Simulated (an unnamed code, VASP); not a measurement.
# Cross-check of Al19In5Ga32N56 (GaN/AlInN (0001) stack, 5 of 24 barrier cations In) between VASP and the unnamed code, part 2 of 2

One calculation is typed for both programs; each brings its own data sets. How far apart do they land? The structure shown is the start of the unnamed-code relaxation below; VASP solves that cell, so the two are compared at the walk's first step.

VASP 6.6.1 and the unnamed code.

So far: The starting structure; the unnamed code: relaxation, PBE.

## 3. VASP: single point, PBE, start cell

Level of this step: PBE; plane waves and PAW (Ga_d, N, Al, In_d) (VASP).

The same cell, functional, mesh and smearing now go to VASP, with its own data sets.

Lines of VASP's logs that name or quote its potential files are left out.

The input, INCAR:

```
SYSTEM = Al19In5Ga32N56
PREC = Accurate
ENCUT = 520
EDIFF = 1E-06
NELM = 120
ISMEAR = -1
SIGMA = 0.025
LREAL = Auto
ALGO = Normal
GGA = PE
NBANDS = 496
LORBIT = 11
LWAVE = .FALSE.
LCHARG = .FALSE.
ISIF = 2
LASPH = .TRUE.
GGA_COMPAT = .FALSE.
EFERMI = MIDGAP
KPAR = 4
```

The input, POSCAR:

```
Al19In5Ga32N56
1.0
    6.4400000000      0.0000000000      0.0000000000
   -3.2200000000      5.5772000000      0.0000000000
    0.0000000000      0.0000000000     35.9600000000
Ga N Al In
32 56 19 5
Direct
    0.1696336883      0.3316897368      0.0175806452
    0.0030463048      0.9979559636      0.0907897664
    0.1654043392      0.3322993617      0.1639905451
    0.0008820940      0.0015778527      0.2359093437
    0.1678580538      0.3314925052      0.3091796440
    0.9978627168      0.9989241914      0.3817992214
    0.1643902648      0.3339668651      0.4556395996
    0.0005379979      0.0045542566      0.5278309232
    0.1672878998      0.8336441225      0.0175194661
    0.0030460531      0.5005020440      0.0905005562
    0.1659159920      0.8334468909      0.1632591769
    0.0017450964      0.5015957828      0.2359204672
    0.1660933624      0.8334289608      0.3086596218
    0.9990413342      0.4964677616      0.3820800890
    0.1655586298      0.8312414832      0.4554810901
    0.0042460386      0.5009144374      0.5273109010
    0.6692233051      0.3282292190      0.0175305895
    0.4998038832      0.9993903751      0.0912096774
    0.6641251749      0.3341820268      0.1637208009
    0.5016270904      0.0006454852      0.2364905451
    0.6725988508      0.3363157140      0.3095105673
    0.5032863983      0.0028150326      0.3819187987
    0.6611972859      0.3286057520      0.4542602892
    0.4974371509      0.9963960410      0.5282703003
    0.6627633147      0.8385390519      0.0179505006
    0.5001779673      0.4983683569      0.0907007786
    0.6685939270      0.8365667360      0.1636290323
    0.5040119254      0.5041418633      0.2366907675
    0.6649741561      0.8366563867      0.3091295884
    0.5014545713      0.5024743599      0.3821190211
[... 76 atom lines left out ...]
    0.5025309768      0.5030122642      0.9461902113
    0.0015499685      0.0020440364      0.9465100111
    0.0001711059      0.4991931435      0.9468103448
    0.5008368767      0.9988166105      0.9473609566
    0.4990986884      0.4981352650      0.6687791991
    0.6690029615      0.8315462956      0.7393103448
```

The input, KPOINTS:

```
Automatic mesh
0
Gamma
3 3 1
0 0 0
```

Potentials, in the order of the species: Ga_d, N, Al and In_d (PBE family, release 64).

Run with:

```sh
$ mpirun -np 16 vasp_std
```

Numbers of over 12 decimals in the logs are rounded to 6 here.

The program printed:

```text
[banner, memory and clock lines left out]
running   16 mpi-ranks, on    1 nodes
[...]
|                                                                             |
|           W    W    AA    RRRRR   N    N  II  N    N   GGGG   !!!           |
|           W    W   A  A   R    R  NN   N  II  NN   N  G    G  !!!           |
|           W    W  A    A  R    R  N N  N  II  N N  N  G       !!!           |
|           W WW W  AAAAAA  RRRRR   N  N N  II  N  N N  G  GGG   !            |
|           WW  WW  A    A  R   R   N   NN  II  N   NN  G    G                |
|           W    W  A    A  R    R  N    N  II  N    N   GGGG   !!!           |
|                                                                             |
|     For optimal performance we recommend to set                             |
|       NCORE = 2 up to number-of-cores-per-socket                            |
|     NCORE specifies how many cores store one orbital (NPAR=cpu/NCORE).      |
|     This setting can greatly improve the performance of VASP for DFT.       |
|     The default, NCORE=1 might be grossly inefficient on modern             |
|     multi-core architectures or massively parallel machines. Do your        |
|     Unfortunately you need to use the default for GW and RPA                |
|     calculations (for HF NCORE is supported but not extensively tested      |
|     yet).                                                                   |
|                                                                             |

 LDA part: xc-table for (Slater+PW92), standard interpolation
 POSCAR, INCAR and KPOINTS ok, starting setup
[...]
entering main loop
       N       E                     dE             d eps       ncg     rms          rms(c)
DAV:   1     0.146374804006E+05    0.14637E+05   -0.28689E+05  4960   0.264E+03
DAV:   2     0.332322878801E+04   -0.11314E+05   -0.10702E+05  4960   0.786E+02
DAV:   3    -0.225707738645E+03   -0.35489E+04   -0.32853E+04  6096   0.307E+02
DAV:   4    -0.774442999934E+03   -0.54874E+03   -0.53380E+03  6136   0.123E+02
[...]
DAV:  18    -0.713408098230E+03    0.42145E-05   -0.70295E-05  7640   0.590E-02    0.243E-02
DAV:  19    -0.713408098962E+03   -0.73161E-06   -0.24136E-05  5656   0.276E-02    0.121E-02
DAV:  20    -0.713408099182E+03   -0.21966E-06   -0.80388E-06  4688   0.132E-02
   1 F= -.71340810E+03 E0= -.71340810E+03  d E =-.214859E-11
```

Parts of OUTCAR (step 3):

```text
  FREE ENERGIE OF THE ION-ELECTRON SYSTEM (eV)
  ---------------------------------------------------
  free  energy   TOTEN  =      -713.4080991815 eV

  energy  without entropy=     -713.4080991815  energy(sigma->0) =     -713.40809918
```

The run ends at a pressure of 5.36 GPa, with forces up to 6.8 eV/Å.

## 4. Comparison

Known differences besides the potentials themselves: the cutoff is 420 eV in the unnamed code and 520 eV in VASP (PREC = Accurate, projectors in real space). Total energies have different zeros and are not compared.

Forces on 9 of the 112 atoms, those with the largest forces and the largest differences (eV/Å; atoms numbered as in POSCAR):

| atom | unnamed code x, y, z | VASP x, y, z |
| --- | --- | --- |
| N45 | 4.733, 2.490, -3.424 | 4.737, 2.492, -3.427 |
| N69 | 4.280, -2.606, -1.560 | 4.286, -2.611, -1.564 |
| N73 | -3.490, 2.512, -2.982 | -3.507, 2.515, -2.990 |
| N74 | 0.000, 0.149, 5.710 | 0.002, 0.149, 5.678 |
| N84 | 0.022, -5.019, 3.992 | 0.022, -5.027, 3.987 |
| N85 | -0.034, -0.037, 6.812 | -0.034, -0.037, 6.786 |
| N87 | -0.521, -4.442, -3.269 | -0.520, -4.454, -3.277 |
| In110 | -0.578, -0.563, -2.650 | -0.567, -0.569, -2.609 |
| In112 | 0.231, 0.510, -2.140 | 0.239, 0.498, -2.109 |

The forces differ by 6.2 meV/Å r.m.s., which is 0.5 % of the r.m.s. force of 1.153 eV/Å (both taken over all components).

## 5. Outcome

```
r.m.s. force difference (single point, PBE, start cell) : 0.54 % of the r.m.s. force
```

**Reading.** The r.m.s. force difference is 0.54 % of the r.m.s. force (single point, PBE, start cell), within the 3 % picked in this series as the mark of a large difference. VASP runs on this material, other cells and data sets included, that failed, so that no pair exists: single point, PBE (timeout). Such differences can come from data sets, numerical settings and the points named under the comparisons, not from the functional's error against experiment.

[Lines on the potential files, build, host, timing and source positions are cut from VASP's logs without a mark.]

[Logs are printed without paths, hosts, clocks, repeated set-up lines and the standing remarks that a program may print on its own settings, such as how far it seeks lower states.]

[Hosts, paths, dates, database ids (printed as entryN), source tags and the programs' standing remarks are cut or masked in the printed files.]

[VASP runs that did not converge can be left out without a line of their own.]
